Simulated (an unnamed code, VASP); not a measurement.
# Ca2H3F: VASP beside the unnamed code, part 2 of 2

Aim: how closely do two programs agree when they are given the same cell, functional and k mesh? The cell is generated by rule, not measured, and may not be a known phase. The cell is taken from a series of runs on this material, whose earlier steps may have relaxed, scaled, displaced or heated it; both programs get it as it stands.

VASP 6.6.1 and the unnamed code.

So far: The structure; the unnamed code: relaxation of cell and atoms, RPBE, pair 1.

## (3) VASP: relaxation of cell and atoms, RPBE, pair 1

Level of this step: RPBE; plane waves and PAW (Ca_sv, H, F); invented cell (VASP).

The same cell, functional, mesh and smearing now go to VASP, with its own data sets.

Lines of VASP's logs that name or quote its potential files are left out.

Input file INCAR:

```
SYSTEM = Ca2H3F
PREC = Accurate
ENCUT = 600
EDIFF = 1E-07
NELM = 120
ISMEAR = 0
SIGMA = 0.02
LREAL = .FALSE.
ALGO = Normal
GGA = RP
NBANDS = 21
LORBIT = 11
LWAVE = .FALSE.
LCHARG = .FALSE.
ISIF = 3
IBRION = 2
NSW = 80
EDIFFG = -0.005
LASPH = .TRUE.
GGA_COMPAT = .FALSE.
NELMIN = 4
EFERMI = MIDGAP
KPAR = 2
```

Input file POSCAR:

```
Ca2H3F
1.0
    3.7955880000      0.0000030000      0.0000000000
   -1.8977970000      3.2870740000      0.0000000000
    0.0000000000      0.0000000000      5.9515070000
Ca H F
2 3 1
Direct
    0.6666666667      0.3333333333      0.2242458087
    0.3333333333      0.6666666667      0.7757541913
    0.6666666667      0.3333333333      0.8142090734
    0.3333333333      0.6666666667      0.1857909266
    0.0000000000      0.0000000000      0.0000000000
    0.0000000000      0.0000000000      0.5000000000
```

Input file KPOINTS:

```
Automatic mesh
0
Gamma
9 9 4
0 0 0
```

The projector-augmented-wave data sets are Ca_sv, H and F (PBE family, release 64).

Started as:

```console
> mpirun -np 2 vasp_std
```

Numbers of over 12 decimals in the logs are rounded to 6 here.

The program printed:

```text
[banner, memory and clock lines left out]
running    2 mpi-ranks, on    1 nodes
 distrk:  each k-point on    1 cores,    2 groups
 distr:  one band on    1 cores,    1 groups

 POSCAR found type information on POSCAR CaH F
 POSCAR found :  3 types and       6 ions
|                                                                             |
|               ----> ADVICE to this user running VASP <----                  |
|                                                                             |
|     You enforced a specific xc type in the INCAR file but a different       |
|     [... a line on the potential file left out ...]
|     I HOPE YOU KNOW WHAT YOU ARE DOING!                                     |
|                                                                             |

 LDA part: xc-table for (Slater+PW92), standard interpolation
 POSCAR, INCAR and KPOINTS ok, starting setup
 FFT: planning ... GRIDC
 FFT: planning ... GRID_SOFT
 FFT: planning ... GRID
 WAVECAR not read
 entering main loop
       N       E                     dE             d eps       ncg     rms          rms(c)
DAV:   1     0.288203907243E+03    0.28820E+03   -0.16093E+04  1806   0.152E+03
DAV:   2    -0.415828972560E+00   -0.28862E+03   -0.28010E+03  1926   0.411E+02
DAV:   3    -0.221162386633E+02   -0.21700E+02   -0.21572E+02  2483   0.103E+02
DAV:   4    -0.244369073096E+02   -0.23207E+01   -0.23183E+01  3294   0.219E+01
DAV:   5    -0.244554442939E+02   -0.18537E-01   -0.18536E-01  2424   0.236E+00    0.895E+00
DAV:   6    -0.231003698226E+02    0.13551E+01   -0.35792E+00  2066   0.110E+01    0.454E+00
DAV:   7    -0.228408629633E+02    0.25951E+00   -0.82115E-01  2730   0.602E+00    0.162E+00
DAV:   8    -0.228363594882E+02    0.45035E-02   -0.21888E-01  2237   0.274E+00    0.505E-01
DAV:   9    -0.228502137693E+02   -0.13854E-01   -0.37846E-02  2158   0.150E+00    0.231E-01
DAV:  10    -0.228508330217E+02   -0.61925E-03   -0.65726E-03  2737   0.574E-01    0.639E-02
DAV:  11    -0.228512193529E+02   -0.38633E-03   -0.10679E-03  2238   0.283E-01    0.221E-02
DAV:  12    -0.228512521797E+02   -0.32827E-04   -0.75243E-05  2511   0.827E-02    0.180E-02
DAV:  13    -0.228512598610E+02   -0.76813E-05   -0.39823E-05  2303   0.470E-02    0.329E-03
DAV:  14    -0.228512598913E+02   -0.30223E-07   -0.53979E-06  3004   0.154E-02    0.323E-03
DAV:  15    -0.228512596813E+02    0.21000E-06   -0.11751E-06  2289   0.789E-03    0.764E-04
DAV:  16    -0.228512595866E+02    0.94713E-07   -0.61449E-08  2003   0.234E-03
   1 F= -.22851260E+02 E0= -.22851260E+02  d E =-.228513E+02
[...]
2 F= -.22851761E+02 E0= -.22851761E+02  d E =-.501801E-03
[...]
3 F= -.22852032E+02 E0= -.22852032E+02  d E =-.772693E-03
[...]
4 F= -.22852033E+02 E0= -.22852033E+02  d E =-.773870E-03
[...]
5 F= -.22852087E+02 E0= -.22852087E+02  d E =-.532068E-04
[...]
6 F= -.22852117E+02 E0= -.22852117E+02  d E =-.838516E-04
[...]
7 F= -.22852160E+02 E0= -.22852160E+02  d E =-.422032E-04
 ZBRENT: can't locate minimum, use default step
 trial-energy change:   -0.000042  1 .order   -0.000043   -0.000049   -0.000037
 step:   6.8364(harm=  7.1873)  dis= 0.00607  next Energy=   -22.852219 (dE=-0.102E-03)
 bond charge predicted
       N       E                     dE             d eps       ncg     rms          rms(c)
DAV:   1    -0.228527157159E+02   -0.55628E-03   -0.43572E-02  1806   0.178E+00    0.162E-01
DAV:   2    -0.228523437822E+02    0.37193E-03   -0.14161E-03  2341   0.323E-01    0.791E-02
DAV:   3    -0.228522199070E+02    0.12388E-03   -0.18748E-04  2819   0.134E-01    0.283E-02
DAV:   4    -0.228522095821E+02    0.10325E-04   -0.65212E-05  3151   0.584E-02    0.102E-02
DAV:   5    -0.228522145761E+02   -0.49941E-05   -0.12223E-05  2456   0.297E-02    0.310E-03
DAV:   6    -0.228522147537E+02   -0.17756E-06   -0.13917E-06  2540   0.115E-02    0.163E-03
DAV:   7    -0.228522152417E+02   -0.48797E-06   -0.29036E-07  2040   0.433E-03    0.413E-04
DAV:   8    -0.228522153242E+02   -0.82503E-07   -0.21294E-08  1213   0.151E-03
   8 F= -.22852215E+02 E0= -.22852215E+02  d E =-.980161E-04
 curvature:  -5.78 expect dE=-0.504E-04 dE for cont linesearch -0.457E-07
 trial: gam= 0.27678 g(F)=  0.255E-05 g(S)=  0.618E-05 ort = 0.602E-06 (trialstep = 0.273E+01)
 search vector abs. value=  0.126E-04
 reached required accuracy - stopping structural energy minimisation
```

Parts of OUTCAR (step 3):

```text
ion  position               nearest neighbor table
   1  0.667  0.333  0.224-
   2  0.333  0.667  0.776-
   3  0.667  0.333  0.814-
   4  0.333  0.667  0.186-
   5  0.000  0.000  0.000-
   6  0.000  0.000  0.500-

  LATTYP: Found a hexagonal cell.
 ALAT       =     3.7955880000
 C/A-ratio  =     1.5680065908

 Subroutine GETGRP returns: Found 12 space group operations
 (whereof 12 operations were pure point group operations)

The static configuration has the point symmetry D_3d.

 Found     43 irreducible k-points:

   k-points           NKPTS =     43   k-points in BZ     NKDIM =     43   number of bands    NBANDS=     21

   dimension x,y,z NGX =    30 NGY =   30 NGZ =   48
   dimension x,y,z NGXF=    60 NGYF=   60 NGZF=   96

   ENCUT  =  600.0 eV  44.10 Ry    6.64 a.u.   7.58  7.58 11.89*2*pi/ulx,y,z

   NELECT =      30.0000    total number of electrons

 k-points in reciprocal lattice and weights: Automatic mesh
   0.00000000  0.00000000  0.00000000       0.003
   0.11111111 -0.00000000  0.00000000       0.019
   0.22222222 -0.00000000  0.00000000       0.019
   0.33333333  0.00000000  0.00000000       0.019
   0.44444444 -0.00000000  0.00000000       0.019
   0.11111111  0.11111111  0.00000000       0.019
   0.22222222  0.11111111  0.00000000       0.037
   0.33333333  0.11111111  0.00000000       0.037
   0.44444444  0.11111111  0.00000000       0.019
[...]
0.33333333  0.22222222  0.50000000       0.037
   0.33333333  0.33333333  0.50000000       0.006

 average (electrostatic) potential at core
       1 -46.8735       2 -46.8735       3 -32.6568       4 -32.6568       5 -32.2158
       6 -77.5570

 E-fermi :   4.1311

 k-point     1 :       0.0000    0.0000    0.0000
  band No.  band energies     occupation
    ...
     11      -2.9823      2.00000
     12      -2.4253      2.00000
     13      -2.4253      2.00000
     14      -0.0934      2.00000
     15       2.9368      2.00000
     16       6.1540      0.00000
     17       6.2323      0.00000
     18       6.2323      0.00000
     19       6.3532      0.00000
     20       6.3532      0.00000
    ...

 k-point     2 :       0.1111   -0.0000    0.0000
  band No.  band energies     occupation
    ...
     11      -2.9169      2.00000
     12      -2.4360      2.00000
     13      -2.3502      2.00000
     14      -0.1222      2.00000
     15       2.5874      2.00000
     16       6.0637      0.00000
     17       6.2347      0.00000
     18       6.3374      0.00000
     19       6.4196      0.00000
     20       6.5551      0.00000
    ...

 k-point     3 :       0.2222   -0.0000    0.0000
  band No.  band energies     occupation
    ...
     11      -2.7659      2.00000
     12      -2.4630      2.00000
     13      -2.0518      2.00000
     14      -0.1818      2.00000
     15       1.8235      2.00000
     16       6.0743      0.00000
     17       6.2910      0.00000
     18       6.4035      0.00000
     19       6.6087      0.00000
     20       6.8728      0.00000
    ...

  Total       -0.0049969     -0.0049969      0.0267993      0.0000000     -0.0000000     -0.0000000
  in kB       -0.1086587     -0.1086587      0.5827576      0.0000000     -0.0000000     -0.0000000
  external PRESSURE =       0.1218134 kB  Pullay stress =       0.0000000 kB

  energy-cutoff  :      600.00
  volume of cell :       73.68
      direct lattice vectors                 reciprocal lattice vectors
     3.789060139  0.000002996 -0.000000000     0.263917570  0.152373196  0.000000000
    -1.894533063  3.281420709  0.000000000    -0.000000241  0.304745911 -0.000000000
    -0.000000000  0.000000000  5.925873508     0.000000000 -0.000000000  0.168751493

 POSITION                                       TOTAL-FORCE (eV/Angst)
 -----------------------------------------------------------------------------------
      1.89453      1.09381      1.33935        -0.000000      0.000000      0.001399
     -0.00000      2.18761      4.58653         0.000000     -0.000000     -0.001399
      1.89453      1.09381      4.81761         0.000000     -0.000000     -0.004947
     -0.00000      2.18761      1.10826        -0.000000      0.000000      0.004947
      0.00000      0.00000     -0.00000         0.000000      0.000000     -0.000000
     -0.00000      0.00000      2.96294         0.000000     -0.000000     -0.000000
 -----------------------------------------------------------------------------------
    total drift:                                0.000000      0.000000      0.000000

  FREE ENERGIE OF THE ION-ELECTRON SYSTEM (eV)
  ---------------------------------------------------
  free  energy   TOTEN  =       -22.8522153242 eV

  energy  without entropy=      -22.8522153242  energy(sigma->0) =      -22.85221532

 reached required accuracy - stopping structural energy minimisation

 total charge
# of ion       s       p       d       tot
------------------------------------------
    1        2.028   5.856   0.240   8.124
    2        2.028   5.856   0.240   8.124
    3        0.574   0.002   0.000   0.576
    4        0.574   0.002   0.000   0.576
    5        0.525   0.002   0.000   0.528
    6        1.732   4.345   0.000   6.077
--------------------------------------------------
tot          7.460  16.065   0.479  24.005

[... 3 further parts left out ...]
```

CONTCAR:

```
Ca2H3F
   1.00000000000000
     3.7890601385400284    0.0000029956440834   -0.0000000000000000
    -1.8945330634144690    3.2814207089965919    0.0000000000000000
    -0.0000000000000000    0.0000000000000000    5.9258735081416942
  Ca              H               F
     2     3     1
Direct
     0.6666666667000030    0.3333333332999970    0.2260170314047714
     0.3333333332999970    0.6666666667000030    0.7739829685952285
     0.6666666667000030    0.3333333332999970    0.8129786429095888
     0.3333333332999970    0.6666666667000030    0.1870213570904112
     0.0000000000000000    0.0000000000000000    0.0000000000000000
     0.0000000000000000    0.0000000000000000    0.5000000000000000
```

## (4) Differences

Known differences besides the potentials themselves: the cutoff is 420 eV in the unnamed code and 600 eV in VASP; the unnamed code makes its cores anew for this functional, VASP keeps those of its PBE data sets; the unnamed code adds a Pulay correction to the stress that steers its cell, VASP none. Total energies have different zeros and are not compared.

The two programs side by side:

| quantity | unnamed code | VASP | difference |
| --- | --- | --- | --- |
| volume (Å³) | 73.69 | 73.68 | +0.01 % |
| edge a after relaxation, in the typed setting (Å) | 3.786 | 3.789 | -0.09 % |
| edge c after relaxation, in the typed setting (Å) | 5.937 | 5.926 | +0.19 % |

## (5) VASP: relaxation of cell and atoms, RPBE, pair 2

The relaxed volume is the usual yardstick between codes: in a stiff, nearly cubic crystal its relative difference is about their pressure difference at one cell divided by the bulk modulus.

Edit INCAR of step 3 so:

```diff
@@ -6,3 +6,3 @@
 ISMEAR = 0
-SIGMA = 0.02
+SIGMA = 0.01
 LREAL = .FALSE.
```

Input file POSCAR:

```
Ca2H3F
1.0
    3.7857510000      0.0000030000      0.0000000000
   -1.8928780000      3.2785550000      0.0000000000
    0.0000000000      0.0000000000      5.9369630000
Ca H F
2 3 1
Direct
    0.6666666667      0.3333333333      0.2258191604
    0.3333333333      0.6666666667      0.7741808396
    0.6666666667      0.3333333333      0.8134062820
    0.3333333333      0.6666666667      0.1865937180
    0.0000000000      0.0000000000      0.0000000000
    0.0000000000      0.0000000000      0.5000000000
```

KPOINTS is that of step 3.

Started as:

```console
> mpirun -np 2 vasp_std
```

The program printed:

```text
[banner, memory and clock lines left out]
running    2 mpi-ranks, on    1 nodes
[...]
[... a notice as in an earlier step ...]

 LDA part: xc-table for (Slater+PW92), standard interpolation
 POSCAR, INCAR and KPOINTS ok, starting setup
[...]
entering main loop
       N       E                     dE             d eps       ncg     rms          rms(c)
DAV:   1     0.291028284280E+03    0.29103E+03   -0.16219E+04  1806   0.152E+03
DAV:   2    -0.217905169967E+00   -0.29125E+03   -0.28258E+03  1930   0.409E+02
DAV:   3    -0.218741726252E+02   -0.21656E+02   -0.21524E+02  2456   0.104E+02
DAV:   4    -0.244295021547E+02   -0.25553E+01   -0.25528E+01  3373   0.223E+01
[...]
DAV:  14    -0.228516112124E+02    0.67765E-07   -0.47239E-06  2969   0.147E-02    0.304E-03
DAV:  15    -0.228516110285E+02    0.18396E-06   -0.10109E-06  2260   0.732E-03    0.774E-04
DAV:  16    -0.228516109322E+02    0.96250E-07   -0.55244E-08  1959   0.221E-03
   1 F= -.22851611E+02 E0= -.22851611E+02  d E =-.228516E+02
[... from here on, the cycles between the ionic steps are left out ...]
   2 F= -.22851633E+02 E0= -.22851633E+02  d E =-.215971E-04
   3 F= -.22851642E+02 E0= -.22851642E+02  d E =-.306541E-04
   4 F= -.22851649E+02 E0= -.22851649E+02  d E =-.754313E-05
   5 F= -.22851665E+02 E0= -.22851665E+02  d E =-.230517E-04
[...]
reached required accuracy - stopping structural energy minimisation
```

From OUTCAR (step 5):

```text
  Total       -0.0073747     -0.0073747      0.0020313     -0.0000000      0.0000000     -0.0000000
  in kB       -0.1602461     -0.1602461      0.0441381     -0.0000000      0.0000000     -0.0000000
  external PRESSURE =      -0.0921180 kB  Pullay stress =       0.0000000 kB

 POSITION                                       TOTAL-FORCE (eV/Angst)
 -----------------------------------------------------------------------------------
      1.89438      1.09372      1.33995         0.000000      0.000000      0.003855
     -0.00000      2.18745      4.59119        -0.000000     -0.000000     -0.003855
      1.89438      1.09372      4.82199        -0.000000     -0.000000     -0.003519
     -0.00000      2.18745      1.10915         0.000000      0.000000      0.003519
      0.00000      0.00000      5.93114         0.000000      0.000000      0.000000
      0.00000      0.00000      2.96557        -0.000000      0.000000      0.000000
 -----------------------------------------------------------------------------------
    total drift:                               -0.000000      0.000000     -0.000000

  FREE ENERGIE OF THE ION-ELECTRON SYSTEM (eV)
  ---------------------------------------------------
  free  energy   TOTEN  =       -22.8516646380 eV

  energy  without entropy=      -22.8516646380  energy(sigma->0) =      -22.85166464

[... 2 parts as in an earlier step ...]

[... 2 further parts left out ...]
[key lines of the parts left out:]
E-fermi :   4.1262
```

## (6) the unnamed code: relaxation of cell and atoms, RPBE, pair 2

The same cell, functional and mesh now go to the unnamed code, which takes its cutoff from its data sets.

The cell is taken from a series of runs on this material, whose earlier steps may have relaxed, scaled, displaced or heated it; both programs get it as it stands.

Input file input.yaml:

```yaml
crystal:
  lattice:
    - [3.7857506946, 2.8983e-06, 0.0]
    - [-1.8928778573, 3.2785548248, 0.0]
    - [0.0, 0.0, 5.9369629725]
  atoms:
    - { symbol: Ca, position: [0.6666666667, 0.3333333333, 0.22581922] }
    - { symbol: Ca, position: [0.3333333333, 0.6666666667, 0.77418078] }
    - { symbol: H, position: [0.6666666667, 0.3333333333, 0.8134062983] }
    - { symbol: H, position: [0.3333333333, 0.6666666667, 0.1865937017] }
    - { symbol: H, position: [0.0, 0.0, 0.0] }
    - { symbol: F, position: [0.0, 0.0, 0.5] }
kpoints:
  mp_grid: { grid: [9, 9, 4] }
hamiltonian:
  xc: rpbe
scf:
  occupations: { method: fixed }
output:
  forces: true
  stress: true
  eigenvalues: true
relax:
  adjacent_minimum: "off"
  f_tol: 0.001
  max_steps: 60
  cell: { stress_tol: 0.01 }
```

Started as:

```console
> dft run input.yaml --threads 8 --pin off --max-ram 14336MiB --backend cpu --events-out ev --progress --plain --runs-dir out
```

The program printed:

```text
[...]
Crystal: 6 atoms, lattice volume = 73.688 Å³
Basis set: ecut = 420 eV, 1459 PW (Γ), exchange–correlation on 54×54×80 points (8 copies of the dense FFT grid, shifted against one another)
Bands: 21, of which v1, the nominal top of the filled ones, is band 15 counted from 1 (14 counted from 0)
Symmetry: 12 space group operations
[...]
k-points: 43 of 324
[...]
cell:  # Å, volume = 73.6253 Å³
    - [3.785465, 2.8980806215639966e-6, 0]
    - [-1.892735, 3.278308, 0]
    - [0, 1.7153584996997113e-19, 5.932775]
  atoms:
    - { symbol: Ca, position: [0.666667, 0.333333, 0.225889] }
    - { symbol: Ca, position: [0.333333, 0.666667, 0.774111] }
    - { symbol: H, position: [0.666667, 0.333333, 0.813053] }
    - { symbol: H, position: [0.333333, 0.666667, 0.186947] }
    - { symbol: H, position: [0, 0, 0] }
    - { symbol: F, position: [0, 0, 0.500000] }
[key lines of the parts left out:]
SCF converged after 5 iterations
Free energy (F): -4505.509292 eV
Fermi energy:    7.114075 eV
P = ⅓ Tr σ = 0.0015 GPa (0.015 kbar)
```

The job ended after 3.4 s (8 threads of Arm Neoverse V2, shared host; peak memory 0.43 GiB).

## (7) Side by side

What differs besides the data sets and the points named for the pairs above, as far as they apply: fixed occupations in the unnamed code, narrow Gaussian smearing in VASP. Total energies have different zeros and are not compared.

Both answers:

| quantity | unnamed code | VASP | difference |
| --- | --- | --- | --- |
| volume (Å³) | 73.63 | 73.73 | -0.15 % |
| edge a after relaxation, in the typed setting (Å) | 3.785 | 3.789 | -0.09 % |
| edge c after relaxation, in the typed setting (Å) | 5.933 | 5.931 | +0.03 % |

## (8) Outcome

```
difference in edge c after relaxation, in the typed setting (relaxation of cell and atoms, RPBE, pair 1) : 0.19 %
difference in volume (relaxation of cell and atoms, RPBE, pair 2)                                        : -0.15 %
```

The difference in edge c after relaxation, in the typed setting is 0.19 % (relaxation of cell and atoms, RPBE, pair 1), within the 1.2 % picked in this series as the mark of a large difference, as far as the stopping tolerances let one tell. 1 further pair of this series is not shown here. Such differences can come from data sets, numerical settings and the points named under the comparisons, not from the functional's error against experiment.

[Lines on the potential files, build, host, timing and source positions are cut from VASP's logs without a mark.]

[Logs are printed without paths, hosts, clocks, repeated set-up lines and the standing remarks that a program may print on its own settings, such as how far it seeks lower states.]

[Hosts, paths, dates, database ids (printed as entryN), source tags and the programs' standing remarks are cut or masked in the printed files.]

[VASP runs that did not converge can be left out without a line of their own.]
